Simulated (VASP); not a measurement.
A convergence study with VASP on Tl (space group no. 194 when undisturbed): a few settings are varied, all else stays as given below, so the limit is that of these other settings. One atom is moved off its site, so that forces are finite.

```
Tl
1.0
    1.72481    -2.98746     0.00000
    1.72481     2.98746     0.00000
    0.00000     0.00000     5.50344
Tl
2
Direct
  0.33333   0.66667   0.25909
  0.66667   0.33333   0.75000
```

All values below come from PBE GGA, VASP's PBE PAW potentials (set 64) (plane waves; VASP 6.6.1). The last row used: 300 eV cut-off, 21×21×12 Γ-centred mesh shifted by (0.5, 0.5, 0.5), Gaussian smearing of 0.10 eV, potentials Tl_d.

Unless said otherwise, spin-orbit coupling is left out, though it shifts the bands of the heavy elements here.

| setting | E (eV/atom) | pressure (GPa) | largest force (eV/Å) | irreducible k-points |
|---|---|---|---|---|
| 2×2×1 mesh | -2.1508 | 3.01 | 0.171 | 2 |
| 2×2×2 mesh | -1.7188 | 4.20 | 0.098 | 3 |
| 3×3×2 mesh | -2.1432 | 3.18 | 0.181 | 6 |
| 4×4×2 mesh | -2.0308 | 4.38 | 0.133 | 10 |
| 4×4×3 mesh | -2.2448 | 2.96 | 0.200 | 16 |
| 5×5×3 mesh | -2.1969 | 3.06 | 0.189 | 24 |
| 6×6×3 mesh | -2.2008 | 3.33 | 0.201 | 33 |
| 6×6×4 mesh | -2.2172 | 2.93 | 0.160 | 42 |
| 7×7×4 mesh | -2.2169 | 2.89 | 0.186 | 56 |
| 8×8×4 mesh | -2.2269 | 2.93 | 0.166 | 72 |
| 9×9×5 mesh | -2.2026 | 2.94 | 0.173 | 115 |
| 10×10×5 mesh | -2.2069 | 2.88 | 0.167 | 140 |
| 11×11×6 mesh | -2.1935 | 3.01 | 0.166 | 198 |
| 12×12×7 mesh | -2.1973 | 3.03 | 0.155 | 276 |
| 13×13×7 mesh | -2.1963 | 3.07 | 0.171 | 322 |
| 14×14×8 mesh | -2.2003 | 3.00 | 0.168 | 420 |
| 16×16×9 mesh | -2.1990 | 3.00 | 0.165 | 616 |
| 17×17×10 mesh | -2.1979 | 3.00 | 0.167 | 765 |
| 19×19×11 mesh | ___ | 3.01 | ___ | 1050 |
| 21×21×12 mesh | -2.1984 | 3.01 | 0.167 | 1386 |

### Question
What belongs in the gaps?

### Answer

- 19×19×11 mesh, E (eV/atom): -2.1980
- 19×19×11 mesh, largest force (eV/Å): 0.164

Left out are rungs that failed or repeat a setting and relaxations that didn't move; long series are thinned to 24 rows.

The structure is a typed Tl crystal (space group no. 194). The cell was not relaxed at this level, it is distorted from the ideal structure.
